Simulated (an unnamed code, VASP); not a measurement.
# GeS (puckered GeS, 1 layer) in two plane-wave programs

Aim: how closely do two programs agree when they are given the same cell, functional and k mesh? The structure shown is the start of the unnamed-code relaxation below; VASP solves that cell, so the two are compared at the walk's first step.

Program: the unnamed code. Level of theory: plane waves, with VASP 6.6.1 beside it; PBE. Results are calculated unless marked as measured.

## 1. Starting point

The cell holds 4 atoms: 2 Ge and 2 S. Its edges and angles: a = 4.470 Å, b = 3.670 Å, c = 17.440 Å, α = 90.0°, β = 90.0°, γ = 90.0°. Vacuum lies along c.

## 2. The unnamed code: relaxation, PBE

The unnamed code runs on its default PAW (the set named soft_2) files.

The two programs are compared at the cell with which this relaxation starts, whose forces are those of its first step.

input.yaml

```yaml
crystal:
  lattice:
    - [4.47, 0.0, 0.0]
    - [0.0, 3.67, 0.0]
    - [0.0, 0.0, 17.44]
  atoms:
    - { symbol: Ge, position: [0.06, 0.0, 0.4300458716] }
    - { symbol: S, position: [0.44, 0.5, 0.4357798165] }
    - { symbol: S, position: [0.94, 0.0, 0.5642201835] }
    - { symbol: Ge, position: [0.56, 0.5, 0.5699541284] }
kpoints:
  mp_grid: { grid: [8, 8, 1] }
hamiltonian:
  xc: pbe
scf:
  occupations: { method: fermi_dirac, width: 0.05 }
  convergence: { dr2_threshold: 1.0e-08 }
efield:
  axis: 3
  dipole_correction: true
  ramp_position: 0.97
  ramp_width: 0.04
relax:
  f_tol: 0.01
  cell: { fix: [c, alpha, beta] }
output:
  write_potential: true
  write_density: true
  volumetric_format: npy
```

Started as:

```console
$ dft run input.yaml --threads 2 --pin off --max-ram 4096MiB --backend cpu --events-out ev --progress --plain --runs-dir out
```

Numbers of over 12 decimals in the logs are rounded to 6 here.

The log of the run:

```text
Warning: relax.cell: scf.convergence.dr2_threshold = 1e-8 eV is looser than the 4e-10 eV advised for a relaxation that steers and ends on the stress (1e-10 eV for each atom of the cell: 4). What an SCF threshold leaves in a stress goes as its square root, and in the free energy as the threshold itself, and one threshold admits the most on a small cell: [figures from the program's tests cut] Set scf.convergence.dr2_threshold to 4e-10 eV or tighter. The threshold is an SCF's pass mark: one that does not reach it within its budget of iterations ends unconverged, or closes short of it on a stop that the run arms, and scf.convergence.dr2_threshold's page says what that costs each kind of run
Engine: dft, aarch64-unknown-linux-gnu
Pseudopotentials: kind: paw
Pseudopotential: Ge, paw, valence charge 14, recommended cutoff 420 eV (normal), Ge.paw
Pseudopotential: S, paw, valence charge 6, recommended cutoff 420 eV (normal), S.paw
Functional definition: PBE
  parameter kappa = 0.804
  parameter beta = 0.066725
  exchange = pbe_x(kappa = kappa, mu = beta*pi^2/3)
  correlation = pbe_c(beta = beta)
Crystal: 4 atoms, lattice volume = 286.101 Å³
Basis set: ecut = 420 eV, 5613 PW (Γ), exchange–correlation on 60×50×240 points (8 copies of the dense FFT grid, shifted against one another)
Bands: 24, of which v1, the nominal top of the filled ones, is band 20 counted from 1 (19 counted from 0)
Symmetry: 2 space group operations
k-points: 25 of 64 (time reversal used)
Non-local potential: Ge, projectors of the file, l = 0: 2, l = 1: 2, l = 2: 3, l = 3: 1
Non-local potential: S, projectors of the file, l = 0: 2, l = 1: 2, l = 2: 2
PAW form: soft (Blöchl's): semilocal exchange-correlation on the pseudo side does not see the compensation charge
PAW one-centre angular grid: Ge, 590 points (default); XC on 64 Gauss nodes
PAW one-centre angular grid: S, 110 points (default); XC on 64 Gauss nodes
Initial density: superposition of atomic densities (neutral atoms: chi_scale 0, normalization atom), corrected by the library's trained network
Initial wavefunctions: pseudopotential atomic-orbital guess
Functional: x = pbe(κ = 0.804, μ = 0.219515), c = pbe(β = 0.066725)
SCF iter   1: F=—  HF=-10395.020019 eV  |F-HF|=—  |Δ(HF+E_count)|=         —  Δρ=1.35e-3  dr2=8.48e-3  ethr=1.77e-3  p=-0.000 e·Å  D=-8.90e-5 V/Å  ΔV_dip=0.00 eV  dr2_dipole=3.79e-8  V_vac-E_F(+/−)=4.42/4.41 eV  ⟨swp⟩=6.6  Hψ=2913  notcnv=0
efield: sawtooth ramp at fractional position 0.9700 (set: `efield.ramp_position`, or a place that a band, a saddle search or an elastic batch's reference lends), width 0.0400; the density the first Hamiltonian is built on has a dipole p = -0.000 e·Å; the dipole correction subtracts the counter field D = -8.90e-5 V/Å, which shifts the + side's vacuum level by +0.00 eV against the − side's; the planar-averaged density in the ramp window peaks in size at 1.7e-5 e/Å³
preconditioner: auto → Resta (q_TF=auto, 1.966 Å⁻¹)  ε∞=2.3  [insulator: Δε(μ)=1.526 eV  Ē_g=8.571 eV  σ=0.050 eV  W_gap=1.00  n_scr=34 (ndim 8)  ℏωp=9.8 eV  f_vac=0.642  D(μ)=0.00/eV (n_scr^D=0)  ε∞_Penn≈2.3  vacuum switching on, ρ_ref=5.3e-3 e/Å³]
SCF iter   2: F=—  HF=-10395.018817 eV  |F-HF|=—  |Δ(HF+E_count)|=   1.20e-3  Δρ=5.98e-4  dr2=1.64e-3  ethr=2.12e-5  p=-0.000 e·Å  D=-1.84e-5 V/Å  ΔV_dip=0.00 eV  dr2_dipole=1.35e-8  V_vac-E_F(+/−)=4.36/4.36 eV  ⟨swp⟩=2.8  Hψ=1275  notcnv=0
SCF iter   3: F=—  HF=-10395.019178 eV  |F-HF|=—  |Δ(HF+E_count)|=   3.60e-4  Δρ=2.03e-4  dr2=2.08e-4  ethr=4.09e-6  p=-0.000 e·Å  D=-6.29e-5 V/Å  ΔV_dip=0.00 eV  dr2_dipole=1.69e-7  V_vac-E_F(+/−)=4.30/4.30 eV  ⟨swp⟩=3.0  Hψ=1100  notcnv=0
SCF iter   4: F=—  HF=-10395.019194 eV  |F-HF|=—  |Δ(HF+E_count)|=   1.58e-5  Δρ=6.75e-5  dr2=2.80e-5  ethr=5.19e-7  p=0.000 e·Å  D=6.49e-5 V/Å  ΔV_dip=-0.00 eV  dr2_dipole=3.41e-7  V_vac-E_F(+/−)=4.28/4.28 eV  ⟨swp⟩=2.0  Hψ=1100  notcnv=0
SCF iter   5: F=—  HF=-10395.019156 eV  |F-HF|=—  |Δ(HF+E_count)|=   3.74e-5  Δρ=2.68e-5  dr2=4.72e-6  ethr=7.00e-8  p=-0.000 e·Å  D=-1.33e-4 V/Å  ΔV_dip=0.00 eV  dr2_dipole=9.45e-7  V_vac-E_F(+/−)=4.27/4.27 eV  ⟨swp⟩=3.0  Hψ=1100  notcnv=0
SCF iter   6: F=—  HF=-10395.019100 eV  |F-HF|=—  |Δ(HF+E_count)|=   5.58e-5  Δρ=1.81e-5  dr2=5.17e-6  ethr=1.18e-8  p=0.000 e·Å  D=1.50e-4 V/Å  ΔV_dip=-0.00 eV  dr2_dipole=1.51e-6  V_vac-E_F(+/−)=4.27/4.27 eV  ⟨swp⟩=2.0  Hψ=745  notcnv=0
SCF iter   7: F=—  HF=-10395.019100 eV  |F-HF|=—  |Δ(HF+E_count)|=   4.94e-7  Δρ=5.98e-6  dr2=2.06e-7  ethr=1.18e-8  p=0.000 e·Å  D=1.52e-5 V/Å  ΔV_dip=-0.00 eV  dr2_dipole=3.36e-8  V_vac-E_F(+/−)=4.27/4.27 eV  ⟨swp⟩=2.0  Hψ=686  notcnv=0
[...]
Basis set: ecut = 420 eV, 5637 PW (Γ), exchange–correlation on 64×50×240 points (8 copies of the dense FFT grid, shifted against one another)
Initial wavefunctions: pseudopotential atomic-orbital guess (no wavefunctions were taken with the density)
iter 1 solved again at ethr=1.67e-7 eV; its pass at ethr=3.10e-3 eV (dr2=6.66e-5 eV) is discarded
SCF iter   1: F=—  HF=-10395.027073 eV  |F-HF|=—  |Δ(HF+E_count)|=         —  Δρ=2.51e-4  dr2=4.41e-6  ethr=1.67e-7  p=0.000 e·Å  D=1.87e-6 V/Å  ΔV_dip=-0.00 eV  dr2_dipole=3.96e-10  V_vac-E_F(+/−)=4.23/4.23 eV  ⟨swp⟩=4.2  Hψ=4918  notcnv=0
efield: sawtooth ramp at fractional position 0.9700 (set: `efield.ramp_position`, or a place that a band, a saddle search or an elastic batch's reference lends), width 0.0400; the density the first Hamiltonian is built on has a dipole p = 0.000 e·Å; the dipole correction subtracts the counter field D = 1.87e-6 V/Å, which shifts the + side's vacuum level by -0.00 eV against the − side's; the planar-averaged density in the ramp window peaks in size at 5.8e-6 e/Å³
preconditioner: auto → Resta (q_TF=auto, 1.964 Å⁻¹)  ε∞=2.3  [insulator: Δε(μ)=1.782 eV  Ē_g=8.595 eV  σ=0.050 eV  W_gap=1.00  n_scr=34 (ndim 8)  ℏωp=9.8 eV  f_vac=0.642  D(μ)=0.00/eV (n_scr^D=0)  ε∞_Penn≈2.3  vacuum switching on, ρ_ref=5.4e-3 e/Å³]
SCF iter   2: F=—  HF=-10395.033241 eV  |F-HF|=—  |Δ(HF+E_count)|=   6.17e-3  Δρ=1.26e-4  dr2=9.94e-7  ethr=1.10e-8  p=0.000 e·Å  D=6.77e-6 V/Å  ΔV_dip=-0.00 eV  dr2_dipole=3.56e-10  V_vac-E_F(+/−)=4.23/4.23 eV  ⟨swp⟩=3.0  Hψ=951  notcnv=0
SCF iter   3: F=—  HF=-10395.036331 eV  |F-HF|=—  |Δ(HF+E_count)|=   3.09e-3  Δρ=1.69e-5  dr2=7.10e-8  ethr=2.48e-9  p=-0.000 e·Å  D=-4.56e-6 V/Å  ΔV_dip=0.00 eV  dr2_dipole=4.09e-9  V_vac-E_F(+/−)=4.23/4.23 eV  ⟨swp⟩=3.0  Hψ=956  notcnv=0
SCF iter   4: F=—  HF=-10395.036459 eV  |F-HF|=—  |Δ(HF+E_count)|=   1.28e-4  Δρ=2.34e-6  dr2=5.11e-8  ethr=2.50e-11  p=0.000 e·Å  D=2.10e-5 V/Å  ΔV_dip=-0.00 eV  dr2_dipole=1.49e-8  V_vac-E_F(+/−)=4.23/4.23 eV  ⟨swp⟩=12.2  Hψ=4670  notcnv=0
SCF iter   5: F=—  HF=-10395.036462 eV  |F-HF|=—  |Δ(HF+E_count)|=   3.10e-6  Δρ=9.60e-7  dr2=1.10e-8  ethr=1.28e-10  p=-0.000 e·Å  D=-3.17e-6 V/Å  ΔV_dip=0.00 eV  dr2_dipole=3.16e-9  V_vac-E_F(+/−)=4.23/4.23 eV  ⟨swp⟩=2.0  Hψ=734  notcnv=0
SCF iter   6: F=-10395.036463 eV  HF=-10395.036463 eV  |F-HF|=7.60e-8  |Δ(HF+E_count)|=   4.16e-7  Δρ=3.23e-7  dr2=4.81e-10  ethr=2.50e-11  p=0.000 e·Å  D=3.21e-6 V/Å  ΔV_dip=-0.00 eV  dr2_dipole=6.66e-11  V_vac-E_F(+/−)=4.23/4.23 eV  ⟨swp⟩=8.1  Hψ=3259  notcnv=0
SCF 8 converged in 6 iterations: F = -10395.036463 eV  dr2 = 4.81e-10
relax step   8: F+E_penalty+E_count = -10395.03646277 eV  Δ(F+E_penalty+E_count) = -6.164e-5 eV  max|allowed force component| = 1.120e-3 eV/Å  Δτ_max = 0.0000 Å  P = +0.000 GPa  Ω = 287.769 Å³  fix = [c, alpha, beta]  reactions: c +0.002 GPa; beta -0.000 GPa/rad  stress off target by 6.12e-4 GPa on what of the cell is left free  SCF on the basis re-selected at this cell (its energy is not comparable with the rows above)  (6 SCF iters)
basis re-selected at this cell: Δ(F+E_penalty+E_count) = -6.164e-5 eV, ΔP = +0.000 GPa vs the last step (what re-selecting the basis moved, of the pressure what is left beyond the Pulay correction that the steps carried, after the strain that the cell walked since its last selection, with what the two solves' SCF thresholds leave and, on support functions, any second-order correction that the steps lacked; it is no measure of the basis error at this ecutwfc). The dense FFT grid was sized anew with the basis: this SCF ran on 32×25×120 points, the steps before it on 30×25×120, so part of this shift can come from that change (see relax.cell in the input reference). [rest of the remark cut]
WARN: The input density's exchange-correlation potential varies sharply where the density is thin. Do not read a vacuum level from v_tot or v_xc, or from such a field of the output density. On a cell that repeats whose density bears no net charge and no dipole along the vacuum's axis use v_es (v_loc + v_h of the components); under efield.dipole_correction with no amplitude use v_es + v_field, which holds any external [...]
SCF converged after 6 iterations
Free energy (F): -10395.036463 eV
Harris-Foulkes:  -10395.036463 eV  (|F-HF|=7.60e-8)
Internal energy: -10395.036463 eV  (E = F + TS)
E sigma→0 (E₀):  -10395.036463 eV
Fermi energy:    -0.699466 eV
Dipole field:    D = 0.000012 V/Å  (p = 0.000020 e·Å, saw-weighted, corrected)
Work function:   Φ+ = 4.2315 eV   Φ− = 4.2317 eV
Levels:          The Fermi level and band energies are counted from a zero that moves with the ramp; work functions are not
--- Per-component energies (eV) ---
  E_band       = -650.600378
  E_kinetic    = 430.392417
  E_local      = -19312.514153  (includes V_loc(G=0)·N_el)
  E_nonlocal   = 885.697393
  E_hartree    = 9132.265106
  E_xc         = -343.459391
  E_vxc        = -300.917286  (∫ρ·V_xc dr)
  E_paw        = -5230.598916  (= ΣΔE_a)
  E_vpaw       = -617.789805  (= ΣTr[D̂ρ^β])
  E_aug_tail   = 0.000623  (compensation charges beyond the density's cutoff)
  E_efield     = 0.000000  (sawtooth field / dipole correction)
  E_vefield    = -0.000086  (∫n·V_field dr)
  E_ewald      = 4043.180458
  E_smearing   = -0.000000  (= −TS)
  E_closure    = 0.000000  (closes the sum)
  Σ components = -10395.036463   (vs F -10395.036463, Δ=0.00e0)
--- Forces (eV/Å), atoms counted from 1 ---
  atom   1  Ge     0.00056390    -0.00000000    -0.00008222
  atom   2  S     -0.00058221     0.00000000    -0.00112029
  atom   3  S     -0.00055219     0.00000000     0.00109999
  atom   4  Ge     0.00056851    -0.00000000     0.00010004
  max |Σ_I F_I| component: 2.47e-6 eV/Å
--- Stress (GPa, compression-positive) ---
       -0.000307      -0.000000       0.000021
       -0.000000      -0.000612      -0.000000
        0.000022      -0.000000       0.001568
  P = ⅓ Tr σ = 0.0002 GPa (0.002 kbar)
--- Band table (eV; the first three rows and the last of 25) ---
  k-point 0: bands = [... 16 lower, -4.2796, -2.9880, -2.9769, -1.5915, 0.2962, 1.3950, 1.9479, 2.8625]
  k-point 1: bands = [... 16 lower, -4.5272, -3.3600, -2.7545, -1.6618, 0.4315, 1.6864, 2.0429, 2.5990]
  k-point 2: bands = [... 16 lower, -4.3773, -3.6015, -2.5791, -1.9143, 0.6679, 0.8237, 2.1225, 2.1364]
  k-point 24: bands = [... 16 lower, -5.1097, -5.1097, -2.6192, -2.6191, 1.9669, 1.9669, 2.9569, 2.9569]
--- Relaxed structure (7 steps of the walk, 7 accepted, 1 SCFs on fresh bases) ---
  F+E_penalty+E_count = -10395.03646277 eV   max|allowed force component| = 1.120e-3 eV/Å   (the final SCF, on the basis selected at the relaxed cell)
  cell:  # Å, volume = 287.7690 Å³
    - [4.538889, 0.0, 0]
    - [0.0, 3.635365, 0.0]
    - [0, 0.0, 17.44]
  atoms:
    - { symbol: Ge, position: [0.069293, 0.0, 0.426249] }
    - { symbol: S, position: [0.430708, 0.500000, 0.439491] }
    - { symbol: S, position: [0.930706, 0.0, 0.560509] }
    - { symbol: Ge, position: [0.569292, 0.500000, 0.573751] }
```

Wall time 57 s (2 threads of Arm Neoverse V1, shared host); peak memory 0.52 GiB.

(Part 1 of 2 ends here.)

[Lines on the potential files, build, host, timing and source positions are cut from VASP's logs without a mark.]

[Logs are printed without paths, hosts, clocks, repeated set-up lines and the standing remarks that a program may print on its own settings, such as how far it seeks lower states.]

[Hosts, paths, dates, database ids (printed as entryN), source tags and the programs' standing remarks are cut or masked in the printed files.]

[VASP runs that did not converge can be left out without a line of their own.]
